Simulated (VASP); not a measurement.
Consider the following.

```
Te
1.0
    2.27550     1.31376     1.80422
   -2.27550     1.31376     1.80422
    0.00000    -2.62752     1.80422
Te
1
Cartesian
  0.00000   0.00000   2.70633
```

Computed with r2SCAN meta-GGA with spin-orbit coupling, VASP's PBE PAW potentials (set 64) (plane waves; VASP). Settings: 400 eV cut-off, 10×10×10 Γ-centred mesh, Gaussian smearing of 0.050 eV, potentials Te.

### Question
The job: Te (space group R-3m), 1 atom, r2SCAN+SOC, static run, 400 eV, 10×10×10 Γ-centred mesh. Roughly how much core time does it take on a busy server core?

### Answer
About 10 core-minutes (one run on a shared machine, a rough figure). It had 116 irreducible k-points, 14 bands, up to 1222 plane waves and 18 electronic steps.

The structure comes from a computed database's Te entry (R-3m); how it stands against other phases isn't given here. It was relaxed first.
